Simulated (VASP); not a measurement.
# CaSi2O5 (a cell with a defect) in VASP: further runs

One crystal, CaSi2O5 (a cell with a defect), is run at these levels: PBE; tasks: single point, molecular dynamics.

Everything below comes from runs of VASP 6.6.1. Logs are shortened: lines on timing, memory, paths and dates and some standing lists are left out, and cuts for length are marked.

**1. The structure**

The cell holds a defect, 16 atoms: a = 6.593 Å, b = 5.245 Å, c = 5.293 Å, α = 106.86°, β = 76.49°, γ = 76.66°.

The cell was built by a generator and needn't be a form met in nature.

**2. Single point, PBE**

Contents of INCAR:

```
PREC = Accurate ; ENCUT = 520
EDIFF = 1E-7 ; ISMEAR = 0
SIGMA = 0.1 ; LREAL = Auto
LASPH = True ; NELM = 100
ALGO = Fast ; ISIF = 2
LWAVE = False ; LCHARG = True
GGA = PE ; LELF = True
LVHAR = True ; NBANDS = 62
```

Contents of KPOINTS:

```
Automatic mesh
0
Gamma
  3 3 3
```

Contents of POSCAR:

```
CaSi2O5
1.0
   -6.5931310000      0.0101300000     -0.0387170000
   -1.2336560000     -4.2168140000      2.8653220000
   -1.2466480000      4.2468010000      2.9029250000
Ca Si O
2 4 10
Direct
    0.7424475474      0.8288849416      0.6614490843
    0.2300010711      0.1369792326      0.3565036447
    0.5574570058      0.5294847134     -0.0006201108
    0.9656755492      0.5315715282      0.9891318122
    0.7456664758      0.1979836476      0.3140866774
    0.2551410403      0.4316654080      0.0575880897
    0.1916886120      0.8691195084      0.7435694550
    0.7771146620      0.5610995785      0.8911572231
    0.0810030069      0.1280888417      0.7521377292
    0.4389674989      0.7342552012      0.2857562366
    0.9178521272      0.8729890482      0.2280447326
    0.5879467936      0.2513428572      0.6177615052
    0.6254623550      0.1817512177      0.0934155252
    0.8811570545      0.4065725255      0.2982738293
    0.4367753329      0.8058086156      0.9258614937
    0.0747594434      0.5722157448      0.6838785360
```

Potentials or basis: VASP PAW PBE potentials, release 64 (Ca_sv, Si, O).

The run is started by

```console
$ cat potpaw_PBE.64/Ca_sv/POTCAR potpaw_PBE.64/Si/POTCAR potpaw_PBE.64/O/POTCAR > POTCAR
$ mpirun -np 1 vasp_std > vasp.out
```

OUTCAR:

```text
PREC = Accurate
   ENCUT = 520
   EDIFF = 1E-7
   ISMEAR = 0
   LREAL = Auto
   LASPH = True
   NELM = 100
   ISIF = 2
   GGA = PE

 ion  position               nearest neighbor table
   1  0.742  0.829  0.661-   8 2.12  15 2.22  14 2.28  13 2.30  12 2.32  16 2.34  11 2.42   3 2.94
                             5 3.03   4 3.05
   2  0.230  0.137  0.357-  10 2.11   9 2.11  16 2.25  15 2.29   6 2.52  14 2.54   3 3.13
   3  0.557  0.529  0.999-  10 1.48   8 1.49  15 1.68  13 2.01  12 2.05   6 2.15   4 2.68   1 2.94
                             5 3.00   2 3.13
   4  0.966  0.532  0.989-   8 1.45  16 1.70  11 1.77  14 1.94   9 1.98   6 2.00   3 2.68   1 3.05
                             5 3.14
   5  0.746  0.198  0.314-  13 1.55  14 1.57  12 1.60  11 1.68   3 3.00   1 3.03   4 3.14
   6  0.255  0.432  0.058-   4 2.00   3 2.15  10 2.43   2 2.52  14 2.55  12 2.55
   7  0.192  0.869  0.744-   9 1.37  16 1.87
   8  0.777  0.561  0.891-   4 1.45   3 1.49   1 2.12
   9  0.081  0.128  0.752-   7 1.37   4 1.98   2 2.11
  10  0.439  0.734  0.286-   3 1.48   2 2.11   6 2.43
  11  0.918  0.873  0.228-   5 1.68   4 1.77   1 2.42
  12  0.588  0.251  0.618-   5 1.60   3 2.05   1 2.32   6 2.55
  13  0.625  0.182  0.093-   5 1.55   3 2.01   1 2.30
  14  0.881  0.407  0.298-   5 1.57   4 1.94   1 2.28   2 2.54   6 2.55
  15  0.437  0.806  0.926-   3 1.68   1 2.22   2 2.29
  16  0.075  0.572  0.684-   4 1.70   7 1.87   2 2.25   1 2.34

  LATTYP: Found a triclinic cell.
 ALAT       =     5.2930542719
 B/A-ratio  =     1.5990216744
 C/A-ratio  =     1.2456423308
 COS(alpha) =     0.0030453091
 COS(beta)  =     0.2335330862
 COS(gamma) =     0.8051239915

  Lattice vectors:

 A1 = (  -1.2466480000,   4.2468010000,   2.9029250000)
 A2 = (  -0.0129920000,   8.4636150000,   0.0376030000)
 A3 = (  -6.5931310000,   0.0101300000,  -0.0387170000)

Analysis of symmetry for initial positions (statically):
=====================================================================
 Subroutine PRICEL returns:
 Original cell was already a primitive cell.

 Routine SETGRP: Setting up the symmetry group for a
 triclinic supercell.

 Subroutine GETGRP returns: Found  1 space group operations
 (whereof  1 operations were pure point group operations)
 out of a pool of  2 trial point group operations.

The static configuration has the point symmetry C_1 .

Analysis of symmetry for dynamics (positions and initial velocities):
=====================================================================
 Subroutine PRICEL returns:
 Original cell was already a primitive cell.

 Routine SETGRP: Setting up the symmetry group for a
 triclinic supercell.

 Subroutine GETGRP returns: Found  1 space group operations
 (whereof  1 operations were pure point group operations)
 out of a pool of  2 trial point group operations.

The dynamic configuration has the point symmetry C_1 .

 Subroutine INISYM returns: Found  1 space group operations
 (whereof  1 operations are pure point group operations),
 and found     1 'primitive' translations

----------------------------------------------------------------------------------------

                                     Primitive cell

  volume of cell :     161.3418

  direct lattice vectors                    reciprocal lattice vectors
    -6.593131000  0.010130000 -0.038717000    -0.151290899  0.000056792 -0.065054275
    -1.233656000 -4.216814000  2.865322000    -0.001201363 -0.118925352  0.173464567
    -1.246648000  4.246801000  2.902925000    -0.000832002  0.117385612  0.172394896

  length of vectors
     6.593252460  5.245331029  5.293054272     0.164684541  0.210320324  0.208566714

  position of ions in fractional coordinates (direct lattice)
     0.742447547  0.828884942  0.661449084
     0.230001071  0.136979233  0.356503645
     0.557457006  0.529484713  0.999379889
     0.965675549  0.531571528  0.989131812
     0.745666476  0.197983648  0.314086677
     0.255141040  0.431665408  0.057588090
[... 8 lines left out ...]
     0.436775333  0.805808616  0.925861494
     0.074759443  0.572215745  0.683878536

  ion indices of the primitive-cell ions
   primitive index   ion index
                 1           1
                 2           2
                 3           3
                 4           4
                 5           5
                 6           6
[... 8 lines left out ...]
                15          15
                16          16

----------------------------------------------------------------------------------------

 KPOINTS: Automatic mesh

Automatic generation of k-mesh.
 Grid dimensions read from file:
 generate k-points for:    3    3    3

 Generating k-lattice:

  Cartesian coordinates                     Fractional coordinates (reciprocal lattice)
    -0.050430300  0.000018931 -0.021684758     0.333333333  0.000000000  0.000000000
    -0.000400454 -0.039641784  0.057821522    -0.000000000  0.333333333  0.000000000
    -0.000277334  0.039128537  0.057464965     0.000000000  0.000000000  0.333333333

  Length of vectors
     0.054894847  0.070106775  0.069522238

  Shift w.r.t. Gamma in fractional coordinates (k-lattice)
     0.000000000  0.000000000  0.000000000

 Subroutine IBZKPT returns following result:
 ===========================================

 Found     14 irreducible k-points:

 Following reciprocal coordinates:
            Coordinates               Weight
  0.000000  0.000000  0.000000      1.000000
  0.333333 -0.000000  0.000000      2.000000
 -0.000000  0.333333  0.000000      2.000000
  0.333333  0.333333  0.000000      2.000000
 -0.333333  0.333333  0.000000      2.000000
  0.000000  0.000000  0.333333      2.000000
  0.333333  0.000000  0.333333      2.000000
 -0.333333  0.000000  0.333333      2.000000
 -0.000000  0.333333  0.333333      2.000000
  0.333333  0.333333  0.333333      2.000000
 -0.333333  0.333333  0.333333      2.000000
  0.000000 -0.333333  0.333333      2.000000
  0.333333 -0.333333  0.333333      2.000000
 -0.333333 -0.333333  0.333333      2.000000
   k-points           NKPTS =     14   k-points in BZ     NKDIM =     14   number of bands    NBANDS=     62
   number of dos      NEDOS =    301   number of ions     NIONS =     16
   total plane-waves  NPLWV =  80000
   dimension x,y,z NGX =    50 NGY =   40 NGZ =   40
   dimension x,y,z NGXF=   100 NGYF=   80 NGZF=   80
   ions per type =               2   4  10
   NGX,Y,Z   is equivalent  to a cutoff of  12.61, 12.68, 12.56 a.u.
   NGXF,Y,Z  is equivalent  to a cutoff of  25.21, 25.36, 25.13 a.u.
 SYSTEM =  unknown system
   PREC   = accura    normal or accurate (medium, high low for compatibility)
   ISTART =      0    job   : 0-new  1-cont  2-samecut
   ICHARG =      2    charge: 1-file 2-atom 10-const
   ISPIN  =      1    spin polarized calculation?
   LNONCOLLINEAR =      F non collinear calculations
   LSORBIT =      F    spin-orbit coupling
   LASPH  =      T    aspherical Exc in radial PAW
   ENCUT  =  520.0 eV  38.22 Ry    6.18 a.u.  12.26  9.75  9.84*2*pi/ulx,y,z
   NELM   =    100;   NELMIN=  2; NELMDL= -5     # of ELM steps
   EDIFF  = 0.1E-06   stopping-criterion for ELM
   LREAL  =      T    real-space projection
   EDIFFG = 0.1E-05   stopping-criterion for IOM
   NSW    =      0    number of steps for IOM
   IBRION =     -1    ionic relax: 0-MD 1-quasi-New 2-CG
   NFREE  =      0    steps in history (QN), initial steepest desc. (CG)
   ISIF   =      2    stress and relaxation
   ISYM   =      2    0-nonsym 1-usesym 2-fastsym
   POTIM  = 0.5000    time-step for ionic-motion
   TEBEG  =    0.0;   TEEND  =   0.0 temperature during run
   PSTRESS=    0.0 pullay stress
   NELECT =      96.0000    total number of electrons
   NUPDOWN=      -1.0000    fix difference up-down
   EMIN   =  10.00;   EMAX   =-10.00  energy-range for DOS
   EFERMI =   0.00;   METHOD = LEGACY
   ISMEAR =     0;   SIGMA  =   0.10  broadening in eV -4-tet -1-fermi 0-gaus
   EFERMI_NEDOS =   21; number of points for ismear=-14 and -15
   IALGO  =     68    algorithm
   IMIX   =      4    mixing-type and parameters
     AMIX     =   0.40;   BMIX     =  1.00
     AMIX_MAG =   1.60;   BMIX_MAG =  1.00
  volume/ion in A,a.u.               =      10.08        68.05
  Fermi-wavevector in a.u.,A,eV,Ry     =   1.376944  2.602047 25.796302  1.895975
  Thomas-Fermi vector in A             =   2.502142
   LORBIT       =      0    0 simple, 1 ext, 2 COOP (PROOUT), +10 PAW based schemes
   GGA     = PE    functional components
   LHFCALC =     F    Hartree Fock is set to
   AEXX    =    0.0000 exact exchange contribution
   IVDW    =     0    specifies the selected vdW correction
   LEPSILON=     F    determine dielectric tensor
   LRPA    =     F    only Hartree local field effects (RPA)
 non-spin polarized calculation
 RMM-DIIS sequential band-by-band and
 Gauss-broadening in eV      SIGMA  =   0.10
  energy-cutoff  :      520.00
  volume of cell :      161.34
 maximum number of plane-waves:      4353
 NGX is ok and might be reduce to    50
   NGX = 25   NGY = 19   NGZ = 19

 number of electron      95.9999997 magnetization

 Free energy of the ion-electron system (eV)
  ---------------------------------------------------
  ext. energy  EPLUGINS =         0.00000000
  ---------------------------------------------------
  free energy    TOTEN  =       -94.95507832 eV

  energy without entropy =      -94.95362089  energy(sigma->0) =      -94.95434961

 E-fermi :   6.5472     XC(G=0): -11.0940

 val. band max:        6.3936374648   @ k =   0.3333   0.3333   0.0000
 cond. band min:       6.6834236782   @ k =   0.3333  -0.0000   0.0000
 fundamental gap:      0.2897862134
 Fermi energy:         6.5472105639

 k-point     1 :       0.0000    0.0000    0.0000
  band No.  band energies     occupation
      1     -32.7045      2.00000
      2     -32.5553      2.00000
      3     -17.7352      2.00000
      4     -16.8967      2.00000
      5     -15.1378      2.00000
      6     -14.9345      2.00000
[... 871 lines left out ...]
     59      12.8859      0.00000
     60      13.1859      0.00000
 [bands above 60 left out]

------------------------ aborting loop because EDIFF is reached ----------------------------------------

  FORCE on cell =-STRESS in cart. coord.  units (eV):
  Direction    XX          YY          ZZ          XY          YZ          ZX
  --------------------------------------------------------------------------------------
  -------------------------------------------------------------------------------------
  Total       68.8507895     41.2048346     31.9150448     -3.7517041      9.3545558      4.4530325
  in kB      683.7110356    409.1775901    316.9269154    -37.2556580     92.8938228     44.2200811
  external PRESSURE =     469.9385137 kB  Pullay stress =       0.0000000 kB

 VOLUME and BASIS-vectors are now :
 -----------------------------------------------------------------------------
  energy-cutoff  :      520.00
  volume of cell :      161.34
      direct lattice vectors                 reciprocal lattice vectors
    -6.593131000  0.010130000 -0.038717000    -0.151290899  0.000056792 -0.065054275
    -1.233656000 -4.216814000  2.865322000    -0.001201363 -0.118925352  0.173464567
    -1.246648000  4.246801000  2.902925000    -0.000832002  0.117385612  0.172394896

 POSITION                                       TOTAL-FORCE (eV/Angst)
 -----------------------------------------------------------------------------------
     -6.74221     -0.67869      4.26641         0.133039     -1.792320      0.211466
     -2.12985      0.93871      1.41849        -0.422489      0.376469     -0.883929
     -5.57446      2.01708      4.39669         4.958788      0.520071     -5.958154
     -8.25570      1.96889      4.35711        -5.373785      1.408946      1.931474
     -5.55208      0.50656      1.45019         0.027456      2.255483     -0.957014
     -2.28650     -1.57310      1.39416        -2.914493     -0.888627     -0.368392
[... 8 lines left out ...]
     -5.02803      0.53843      4.97970         2.597395     -3.147350     -1.062701
     -2.05137      0.49213      3.62194        -2.531493     -1.797061     -1.229542
 -----------------------------------------------------------------------------------
    total drift:                                0.011345      0.004962     -0.001945

  FREE ENERGIE OF THE ION-ELECTRON SYSTEM (eV)
  ---------------------------------------------------
  free  energy   TOTEN  =       -94.9550783169 eV

  energy  without entropy=      -94.9536208949  energy(sigma->0) =      -94.95434961
```

It took 4.6 min on 1 thread of Intel Xeon 6975P-C (Granite Rapids), shared host; peak memory 0.32 GiB.

Results:

| Property | Result |
| --- | --- |
| Free energy | -94.9551 eV |
| Pressure | 47.0 GPa |
| Largest force | 9.543 eV/Å |
| Band gap on the k mesh | 0.29 eV, indirect (least direct gap 0.54 eV) |

Forces in eV/Å, atoms in the order of the input:
```
Ca   0.133 -1.792  0.211
Ca  -0.422  0.376 -0.884
Si   4.959  0.520 -5.958
Si  -5.374  1.409  1.931
Si   0.027  2.255 -0.957
Si  -2.914 -0.889 -0.368
O   -0.515  1.200  0.736
O    4.287 -1.128 -2.088
O    0.899  0.038  0.331
O   -0.855  5.629  7.659
O   -0.158  0.392  0.533
O    0.157  0.788  1.388
O    0.996 -2.474 -0.776
O   -1.285 -1.382  0.534
O    2.597 -3.147 -1.063
O   -2.531 -1.797 -1.230
```

Levels at points of the mesh, in eV from the valence-band top:
```tsv
k point	band 46	band 47	band 48	band 49	band 50	band 51
(0.00, 0.00, 0.00)	-0.85	-0.42	-0.04	0.50	0.94	2.06
```

Caveat: the k mesh is coarse (spacing up to 0.44 Å⁻¹), so the values aren't converged; the pressure on the cell as given is tens of GPa.

**3. Single point, PBE**

Contents of INCAR:

```
SYSTEM = CaSi2O5
  PREC = Accurate
  ENCUT = 520
  EDIFF = 1E-7
  ISMEAR = 0
  SIGMA = 0.1
  LREAL = Auto
  LASPH = .TRUE.
  NELM = 100
  ALGO = Fast
  ISIF = 2
  LWAVE = .FALSE.
  LCHARG = .FALSE.
  GGA = PE
  NBANDS = 62
```

Contents of KPOINTS:

```
Automatic mesh
0
G
  3 3 3
  0 0 0
```

Contents of POSCAR:

```
CaSi2O5
1.0
   -6.5931310000      0.0101300000     -0.0387170000
   -1.2336560000     -4.2168140000      2.8653220000
   -1.2466480000      4.2468010000      2.9029250000
Ca Si O
2 4 10
Direct
    0.7247534941      0.8516853657      0.6630913529
    0.2431196034      0.0770859208      0.3761078488
    0.5591410616      0.5144363496     -0.0360741410
    0.9603051902      0.5575491365      0.9976194112
    0.7416337832      0.1965825496      0.3077477134
    0.2845201344      0.4355559395      0.0357938115
    0.1337381766      0.9308167527      0.8559994562
    0.7848122144      0.5329755833      0.8330841859
    0.0419419712      0.1433840506      0.7715381530
    0.4816840407      0.7354958936      0.3640723739
    0.9118277518      0.8789427864      0.2329592161
    0.5900221401      0.2430890827      0.6251254822
    0.6366877515      0.1966763412      0.0617827165
    0.8712597443      0.4333540497      0.3008736606
    0.4177322004      0.8281063927      0.9041497360
    0.1105147754      0.5515150372      0.6403650219
```

Potentials or basis: VASP PAW PBE potentials, release 64 (Ca_sv, Si, O).

The run is started by

```console
$ cat potpaw_PBE.64/Ca_sv/POTCAR potpaw_PBE.64/Si/POTCAR potpaw_PBE.64/O/POTCAR > POTCAR
$ mpirun -np 1 vasp_std > vasp.out
```

It took 4.8 min on 1 thread of Intel Xeon 6975P-C (Granite Rapids), shared host; peak memory 0.32 GiB.

Results (log left out):

* Free energy: -96.1366 eV
* Pressure: 30.9 GPa
* Largest force: 5.613 eV/Å
* Band gap on the k mesh: none (metal or under the smearing width)

Forces in eV/Å, atoms in the order of the input:
```
Ca  -0.258 -0.660 -1.965
Ca  -0.293 -1.827 -0.604
Si  -1.653  0.478  4.053
Si  -0.525  1.016 -1.989
Si  -0.710 -1.705  1.394
Si   5.279  1.908 -0.024
O    0.132 -2.025 -0.269
O   -1.691 -0.148  0.682
O   -0.121  1.914  0.534
O   -0.174 -1.126 -2.829
O    0.462  0.402  0.633
O    0.788 -2.162  0.170
O    0.276  0.844  0.335
O    0.125  0.299 -1.389
O   -0.650  1.503  0.586
O   -0.988  1.290  0.682
```

Stress tensor (GPa, compression positive):
```
54.11  6.91  5.88
 6.91 21.20 -3.57
 5.88 -3.57 17.30
```

Levels at points of the mesh, in eV from the Fermi level:
| k point | band 44 | band 45 | band 46 | band 47 | band 48 | band 49 | band 50 | band 51 | band 52 | band 53 |
| --- | --- | --- | --- | --- | --- | --- | --- | --- | --- | --- |
| (0.00, 0.00, 0.00) | -1.73 | -1.21 | -0.94 | -0.35 | 0.01 | 0.05 | 1.41 | 2.06 | 4.05 | 4.93 |

Caveat: the k mesh is coarse (spacing up to 0.44 Å⁻¹), so the values aren't converged; the pressure on the cell as given is tens of GPa.

[end of part 1 of 2]
